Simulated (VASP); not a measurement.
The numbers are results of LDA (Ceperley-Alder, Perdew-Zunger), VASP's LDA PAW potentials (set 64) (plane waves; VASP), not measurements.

The input files of a VASP run:

File POSCAR:
```
WS2
1
    3.1305695942     0.0000000000    -0.0000000000
   -1.5652847971     2.7111524066     0.0000000000
   -0.0000000000     0.0000000000    12.1683002034
W S
2 4
Direct
  0.3333330000   0.6666670000   0.2500000000
  0.6666670000   0.3333330000   0.7500000000
  0.3333330000   0.6666670000   0.6215475425
  0.6666670000   0.3333330000   0.3784524575
  0.6666670000   0.3333330000   0.1215475425
  0.3333330000   0.6666670000   0.8784524575
```

INCAR:
```
SYSTEM = WS2
PREC = Accurate
ENCUT = 400
EDIFF = 1E-7
NELM = 100
ALGO = Normal
LREAL = .FALSE.
LASPH = .TRUE.
ISMEAR = -5
LMAXMIX = 6
LWAVE = .FALSE.
LCHARG = .TRUE.
LORBIT = 11
NEDOS = 601
ISIF = 2
LEFG = .TRUE.
```

### KPOINTS
```
Automatic mesh
0
gamma
 9 9 2
0 0 0
```

POTCAR, in this order: W_sv S (LDA.64 set). Program: vasp_std.

The run wrote:

OSZICAR:
```
       N       E                     dE             d eps       ncg     rms          rms(c)
DAV:   1     0.457564481014E+03    0.45756E+03   -0.25376E+04  1680   0.139E+03
DAV:   2    -0.269985347381E+02   -0.48456E+03   -0.47527E+03  1800   0.405E+02
DAV:   3    -0.544739322357E+02   -0.27475E+02   -0.27306E+02  1871   0.915E+01
DAV:   4    -0.551336059808E+02   -0.65967E+00   -0.65749E+00  1799   0.148E+01
DAV:   5    -0.551548997511E+02   -0.21294E-01   -0.21284E-01  1898   0.243E+00    0.404E+01
DAV:   6    -0.529121931482E+02    0.22427E+01   -0.12304E+01  1712   0.205E+01    0.174E+01
DAV:   7    -0.526632308530E+02    0.24896E+00   -0.36885E+00  1750   0.895E+00    0.651E+00
DAV:   8    -0.525267013073E+02    0.13653E+00   -0.62472E-01  1911   0.462E+00    0.193E+00
DAV:   9    -0.525274332236E+02   -0.73192E-03   -0.64856E-02  2077   0.126E+00    0.913E-01
DAV:  10    -0.525248072697E+02    0.26260E-02   -0.26749E-02  1865   0.103E+00    0.300E-01
DAV:  11    -0.525245693028E+02    0.23797E-03   -0.32071E-03  1808   0.333E-01    0.123E-01
DAV:  12    -0.525245318918E+02    0.37411E-04   -0.17080E-04  1821   0.835E-02    0.457E-02
DAV:  13    -0.525245312126E+02    0.67925E-06   -0.77193E-05  1841   0.461E-02    0.111E-02
DAV:  14    -0.525245306109E+02    0.60171E-06   -0.50529E-06  1861   0.131E-02    0.145E-02
DAV:  15    -0.525245302244E+02    0.38648E-06   -0.12139E-06  1688   0.594E-03    0.465E-03
DAV:  16    -0.525245301622E+02    0.62190E-07   -0.22912E-07  1458   0.254E-03
   1 F= -.52524530E+02 E0= -.52524530E+02  d E =0.000000E+00
```

### OUTCAR
```
------------------------ aborting loop because EDIFF is reached ----------------------------------------
  FORCE on cell =-STRESS in cart. coord.  units (eV):
  Direction    XX          YY          ZZ          XY          YZ          ZX
  --------------------------------------------------------------------------------------
  Total       -0.0986703     -0.0986702     -0.0559459      0.0000000      0.0000000      0.0000000
  in kB       -1.5306987     -1.5306983     -0.8679045      0.0000000      0.0000000      0.0000000
  external PRESSURE =      -1.3097672 kB  Pullay stress =       0.0000000 kB
  volume of cell :      103.28
      direct lattice vectors                 reciprocal lattice vectors
     3.130569594  0.000000000  0.000000000     0.319430688  0.184423420  0.000000000
    -1.565284797  2.711152407  0.000000000     0.000000000  0.368846841  0.000000000
     0.000000000  0.000000000 12.168300203     0.000000000  0.000000000  0.082180747
 POSITION                                       TOTAL-FORCE (eV/Angst)
 -----------------------------------------------------------------------------------
     -0.00000      1.80744      3.04208         0.000000     -0.000000     -0.000000
      1.56529      0.90372      9.12623        -0.000000      0.000000     -0.000000
     -0.00000      1.80744      7.56318         0.000000      0.000000      0.000216
      1.56529      0.90372      4.60512         0.000000     -0.000000     -0.000216
      1.56529      0.90372      1.47903        -0.000000     -0.000000      0.000216
     -0.00000      1.80744     10.68927         0.000000      0.000000     -0.000216
 -----------------------------------------------------------------------------------
    total drift:                                0.000616     -0.000356      0.000786
  FREE ENERGIE OF THE ION-ELECTRON SYSTEM (eV)
  ---------------------------------------------------
  free  energy   TOTEN  =       -52.5245301622 eV

  energy  without entropy=      -52.5245301622  energy(sigma->0) =      -52.52453016

 total charge

# of ion       s       p       d       tot
------------------------------------------
    1        2.329   6.344   3.465  12.137
    2        2.329   6.344   3.465  12.137
    3        1.358   2.361   0.000   3.719
    4        1.358   2.361   0.000   3.719
    5        1.358   2.361   0.000   3.719
    6        1.358   2.361   0.000   3.719
--------------------------------------------------
tot         10.091  22.132   6.929  39.151

 Electric field gradients after diagonalization (V/A^2)
 (convention: |V_zz| > |V_xx| > |V_yy|)
----------------------------------------------------------------------
 ion       V_xx      V_yy      V_zz     asymmetry (V_yy - V_xx)/ V_zz
----------------------------------------------------------------------
   1      81.145    81.136  -162.280       0.000
   2      81.145    81.136  -162.280       0.000
   3      22.780    22.780   -45.560       0.000
   4      22.780    22.780   -45.560       0.000
   5      22.780    22.780   -45.560       0.000
   6      22.780    22.780   -45.560       0.000
```
(Selected blocks of OUTCAR.)

File OUTCAR:
```
 val. band max:        7.7355492295   @ k =   0.0000   0.0000   0.0000

 cond. band min:       8.7037225553   @ k =   0.2222   0.1111   0.0000


 Fermi energy:         7.7440741802

 k-point     1 :       0.0000    0.0000    0.0000
  band No.  band energies     occupation
      1     -66.4211      2.00000
      2     -66.4210      2.00000
      3     -30.9784      2.00000
      4     -30.9784      2.00000
      5     -30.7618      2.00000
      6     -30.7618      2.00000
      7     -30.7618      2.00000
      8     -30.7618      2.00000
      9      -8.0070      2.00000
     10      -7.7354      2.00000
     11      -6.4225      2.00000
     12      -5.9006      2.00000
     13      -0.1296      2.00000
     14       1.0534      2.00000
     15       3.6978      2.00000
     16       4.1623      2.00000
     17       4.1623      2.00000
     18       4.1774      2.00000
     19       4.1774      2.00000
     20       5.4364      2.00000
     21       5.4364      2.00000
     22       5.4969      2.00000
     23       5.4970      2.00000
     24       6.2918      2.00000
     25       6.3474      2.00000
     26       7.7355      2.00000
     27      10.0454      0.00000
     28      10.0466      0.00000
     29      10.0560      0.00000
     30      10.0625      0.00000
     31      10.1224      0.00000

 k-point     2 :       0.1111    0.0000    0.0000
  band No.  band energies     occupation
      1     -66.4185      2.00000
      2     -66.4184      2.00000
      3     -30.9695      2.00000
      4     -30.9695      2.00000
      5     -30.8108      2.00000
      6     -30.8108      2.00000
      7     -30.7731      2.00000
      8     -30.7731      2.00000
      9      -7.7891      2.00000
     10      -7.5174      2.00000
     11      -6.3292      2.00000
     12      -5.8351      2.00000
     13       0.1262      2.00000
     14       1.3064      2.00000
     15       3.3943      2.00000
     16       3.6345      2.00000
     17       3.6697      2.00000
...
```

Unless said otherwise, spin-orbit coupling is left out, though it shifts the bands of the heavy elements here. The band edges are the extremes on the 9 9 2 mesh, which misses the true conduction band minimum between Γ and K, so the gap read from them is too wide.

The structure comes from a computed database's WS2 entry (P6_3/mmc); how it stands against other phases isn't given here. It was relaxed first, which changed the volume by -9 %.
